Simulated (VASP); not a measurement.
# ReRh3 (Pm-3m) in VASP: notebook, part 2 of 2

VASP 6.6.1. Earlier steps stand in the parts before.

### 3 Single point, r2SCAN

This run uses another cell than the first one, of 13.91 Å³/atom, 1.003 times its volume.

File POSCAR:

```
ReRh3
1.0
    3.8175247162      0.0000000000      0.0000000000
    0.0000000000      3.8175247162      0.0000000000
    0.0000000000      0.0000000000      3.8175247162
Rh Re
3 1
Direct
    0.0000000000      0.5000000000      0.5000000000
    0.5000000000      0.0000000000      0.5000000000
    0.5000000000      0.5000000000      0.0000000000
    0.0000000000      0.0000000000      0.0000000000
```

File INCAR.step1:

```
ALGO = Normal ; EDIFF = 1E-4
ENCUT = 520 ; GGA = PE
ISMEAR = -5 ; LASPH = True
LCHARG = False ; LREAL = False
LWAVE = True ; NBANDS = 34
NELM = 100 ; PREC = Accurate
SIGMA = 0.1
```

File INCAR.step2:

```
ALGO = Normal ; EDIFF = 1E-6
ENCUT = 520 ; ISIF = 2
ISMEAR = -5 ; ISTART = 1
LASPH = True ; LCHARG = True
LELF = True ; LMIXTAU = True
LREAL = False ; LVHAR = True
LWAVE = False ; METAGGA = R2SCAN
NBANDS = 34 ; NELM = 100
PREC = Accurate ; SIGMA = 0.1
```

File KPOINTS:

```
k-points
0
Gamma
  5 5 5
```

Potentials or basis: VASP PAW PBE potentials, release 64 (Rh_pv, Re).

On the command line:

```sh
$ cat potpaw_PBE.64/Rh_pv/POTCAR potpaw_PBE.64/Re/POTCAR > POTCAR
$ cp INCAR.step1 INCAR
$ mpirun -np 1 vasp_std > vasp.out
$ cp INCAR.step2 INCAR
$ mpirun -np 1 vasp_std > vasp.out
```

OUTCAR:

```text
EDIFF = 1E-6
   ENCUT = 520
   ISIF = 2
   ISMEAR = -5
   ISTART = 1
   LASPH = True
   LREAL = False
   METAGGA = R2SCAN
   NELM = 100
   PREC = Accurate

 ion  position               nearest neighbor table
   1  0.000  0.500  0.500-   2 2.70   3 2.70   4 2.70   3 2.70   4 2.70   2 2.70   4 2.70   4 2.70
                             2 2.70   3 2.70   3 2.70   2 2.70
   2  0.500  0.000  0.500-   1 2.70   3 2.70   4 2.70   3 2.70   4 2.70   1 2.70   3 2.70   3 2.70
                             1 2.70   4 2.70   4 2.70   1 2.70
   3  0.500  0.500  0.000-   1 2.70   2 2.70   4 2.70   1 2.70   2 2.70   2 2.70   4 2.70   2 2.70
                             1 2.70   4 2.70   1 2.70   4 2.70
   4  0.000  0.000  0.000-   1 2.70   2 2.70   3 2.70   1 2.70   2 2.70   1 2.70   3 2.70   1 2.70
                             2 2.70   3 2.70   2 2.70   3 2.70

  LATTYP: Found a simple cubic cell.
 ALAT       =     3.8175247162

  Lattice vectors:

 A1 = (   3.8175247162,   0.0000000000,   0.0000000000)
 A2 = (   0.0000000000,   3.8175247162,   0.0000000000)
 A3 = (   0.0000000000,   0.0000000000,   3.8175247162)

Analysis of symmetry for initial positions (statically):
[... 165 lines left out ...]
 E-fermi :  11.0957     XC(G=0): -15.2340

 val. band max:       11.8613774317   @ k =   0.0000   0.0000   0.0000
 cond. band min:      11.0309040112   @ k =   0.4000   0.0000   0.0000
 fundamental gap:     -0.8304734204
 Fermi energy:        11.0957348617

 k-point     1 :       0.0000    0.0000    0.0000
  band No.  band energies     occupation
      1     -37.5342      2.00000
      2     -37.5342      2.00000
      3     -37.5342      2.00000
      4     -37.2569      2.00000
      5     -37.2569      2.00000
      6     -37.2569      2.00000
[... 359 lines left out ...]
     33      14.3151      0.00000
     34      19.4312      0.00000

------------------------ aborting loop because EDIFF is reached ----------------------------------------

  FORCE on cell =-STRESS in cart. coord.  units (eV):
  Direction    XX          YY          ZZ          XY          YZ          ZX
  --------------------------------------------------------------------------------------
  -------------------------------------------------------------------------------------
  Total        0.0812006      0.0812006      0.0812006      0.0000000      0.0000000      0.0000000
  in kB        2.3384293      2.3384293      2.3384293      0.0000000      0.0000000      0.0000000
  external PRESSURE =       2.3384293 kB  Pullay stress =       0.0000000 kB

 VOLUME and BASIS-vectors are now :
 -----------------------------------------------------------------------------
  energy-cutoff  :      520.00
  volume of cell :       55.63
      direct lattice vectors                 reciprocal lattice vectors
     3.817524716  0.000000000  0.000000000     0.261949843  0.000000000  0.000000000
     0.000000000  3.817524716  0.000000000     0.000000000  0.261949843  0.000000000
     0.000000000  0.000000000  3.817524716     0.000000000  0.000000000  0.261949843

 POSITION                                       TOTAL-FORCE (eV/Angst)
 -----------------------------------------------------------------------------------
      0.00000      1.90876      1.90876         0.000000      0.000000      0.000000
      1.90876      0.00000      1.90876         0.000000      0.000000      0.000000
      1.90876      1.90876      0.00000         0.000000      0.000000      0.000000
      0.00000      0.00000      0.00000         0.000000      0.000000      0.000000
 -----------------------------------------------------------------------------------
    total drift:                                0.000000      0.000000      0.000000

  FREE ENERGIE OF THE ION-ELECTRON SYSTEM (eV)
  ---------------------------------------------------
  free  energy   TOTEN  =      -124.9078079660 eV

  energy  without entropy=     -124.9078079660  energy(sigma->0) =     -124.90780797
```

OSZICAR.step1:

```text
N       E                     dE             d eps       ncg     rms          rms(c)
DAV:   1     0.572755997434E+03    0.57276E+03   -0.31652E+04  1064   0.187E+03
DAV:   2    -0.169401803856E+02   -0.58970E+03   -0.57168E+03  1050   0.680E+02
DAV:   3    -0.364111563236E+02   -0.19471E+02   -0.18785E+02  1052   0.163E+02
DAV:   4    -0.366708898624E+02   -0.25973E+00   -0.25796E+00  1024   0.127E+01
DAV:   5    -0.366743573837E+02   -0.34675E-02   -0.34240E-02   976   0.135E+00    0.323E+01
DAV:   6    -0.348206111360E+02    0.18537E+01   -0.57050E+00  1008   0.340E+01    0.958E+00
DAV:   7    -0.360146427095E+02   -0.11940E+01   -0.10714E+01  1040   0.390E+01    0.141E+01
DAV:   8    -0.342817996075E+02    0.17328E+01   -0.49642E+00  1032   0.231E+01    0.173E+00
DAV:   9    -0.342630433718E+02    0.18756E-01   -0.75737E-02   984   0.162E+00    0.484E-01
DAV:  10    -0.342627249585E+02    0.31841E-03   -0.30653E-03   992   0.464E-01    0.102E-01
DAV:  11    -0.342629671051E+02   -0.24215E-03   -0.16122E-04   480   0.116E-01    0.474E-02
DAV:  12    -0.342630241070E+02   -0.57002E-04   -0.42336E-05   388   0.181E-01
   1 F= -.34263024E+02 E0= -.34263024E+02  d E =0.000000E+00
```

Wall time 46 s (1 thread of Intel Xeon Platinum 8488C (Sapphire Rapids), shared host); peak memory 0.17 GiB.

What came out:

| Property | Result |
| --- | --- |
| Free energy | -124.9078 eV |
| Pressure | 0.2 GPa |
| Band gap on the k mesh | none (metal or under the smearing width) |

Caveat: the PAW data sets were made with another functional, which shifts forces and pressure a little; tetrahedron occupations give inexact forces and stress in metals.

### 4 Relaxation of cell and atoms, r2SCAN

This run uses another cell than the first one, of 13.37 Å³/atom, 0.964 times its volume.

File POSCAR:

```
ReRh3
1.0
    3.7678225500      0.0000000000      0.0000000000
    0.0000000000      3.7678225500      0.0000000000
    0.0000000000      0.0000000000      3.7678225500
Rh Re
3 1
Direct
    0.0000000000      0.5000000000      0.5000000000
    0.5000000000      0.0000000000      0.5000000000
    0.5000000000      0.5000000000      0.0000000000
    0.0000000000      0.0000000000      0.0000000000
```

File INCAR.step1:

```
SYSTEM = ReRh3
ALGO = Normal ; EDIFF = 1E-4
ENCUT = 600 ; GGA = PE
ISMEAR = -5 ; LASPH = .True.
LCHARG = .False. ; LREAL = .False.
LWAVE = .True. ; NELM = 100
PREC = Accurate ; SIGMA = 0.1
```

File INCAR.step2:

```
SYSTEM = ReRh3
ALGO = Normal ; EDIFF = 1E-6
EDIFFG = -0.01 ; ENCUT = 600
IBRION = 2 ; ISIF = 3
ISMEAR = -5 ; ISTART = 1
LASPH = .True. ; LCHARG = .False.
LMIXTAU = .True. ; LREAL = .False.
LWAVE = .False. ; METAGGA = R2SCAN
NELM = 100 ; NSW = 60
PREC = Accurate ; SIGMA = 0.1
```

File KPOINTS:

```
k-points
0
Gamma
  5 5 5
  0 0 0
```

On the command line:

```sh
$ cat potpaw_PBE.64/Rh_pv/POTCAR potpaw_PBE.64/Re/POTCAR > POTCAR
$ cp INCAR.step1 INCAR
$ mpirun -np 1 vasp_std > vasp.out
$ cp INCAR.step2 INCAR
$ mpirun -np 1 vasp_std > vasp.out
```

It took 4.9 min on 1 thread of Intel Xeon Platinum 8488C (Sapphire Rapids), shared host; peak memory 0.19 GiB.

Results (log left out):

```
Free energy                            : -124.9041 eV
Relaxed volume                         : 13.92 Å³/atom
Relaxed cell                           : a = 3.819 Å, b = 3.819 Å, c = 3.819 Å, α = 90.00°, β = 90.00°, γ = 90.00°
Space group after relaxing (to 0.05 Å) : Pm-3m (No. 221)
Energy gained by relaxing              : 22.7 meV/atom
Ionic steps                            : 4
Pressure after relaxing                : -0.1 GPa
Band gap on the k mesh                 : none (metal or under the smearing width)
```

Step by step:
```tsv
step	energy change (eV)	largest force (eV/Å)	pressure (GPa)	volume (Å³)
1	0.0000	0.0000	14.13	53.49
2	0.6963	0.0000	-29.24	63.15
3	-0.0906	0.0000	-0.40	55.75
4	-0.0908	0.0000	-0.09	55.69
```

Final structure:
```yaml
crystal:
  lattice:
    - [3.81868, 0.00000, 0.00000]
    - [0.00000, 3.81868, 0.00000]
    - [0.00000, 0.00000, 3.81868]
  atoms:
    - { symbol: Rh, position: [0.00000, 0.50000, 0.50000] }
    - { symbol: Rh, position: [0.50000, 0.00000, 0.50000] }
    - { symbol: Rh, position: [0.50000, 0.50000, 0.00000] }
    - { symbol: Re, position: [0.00000, 0.00000, 0.00000] }
```

Levels at points of the mesh, in eV from the Fermi level:
```
           k point  band 21  band 22  band 23  band 24  band 25  band 26  band 27  band 28  band 29  band 30
(0.00, 0.00, 0.00)    -1.06     0.19     0.76     0.76     0.76     1.66     1.66     2.61     2.61     2.61
```

Caveat: the PAW data sets were made with another functional, which shifts forces and pressure a little; tetrahedron occupations give inexact forces and stress in metals. Spin-orbit coupling is left out, which matters for the levels of Re.

### 5 Summary

```tsv
task	cell	cutoff (eV)	smearing	gap on the mesh (eV)	pressure (GPa)
single point	Pm-3m, 13.87 Å³/atom	520	fermi-dirac 0.065 eV	none	1.1
single point	Pm-3m, 13.91 Å³/atom	520	tetrahedron	none	0.2
relaxation of cell and atoms	relaxed	600	tetrahedron	none	-0.1
```

Alike in all rows: level r2SCAN; potentials or basis VASP PAW PBE potentials, release 64 (Rh_pv, Re); no spin polarisation; k mesh 5 × 5 × 5.

Caveats: the PAW data sets were made with another functional, which shifts forces and pressure a little; tetrahedron occupations give inexact forces and stress in metals (some runs).

Absolute energies hang on the potentials; compare differences alone.
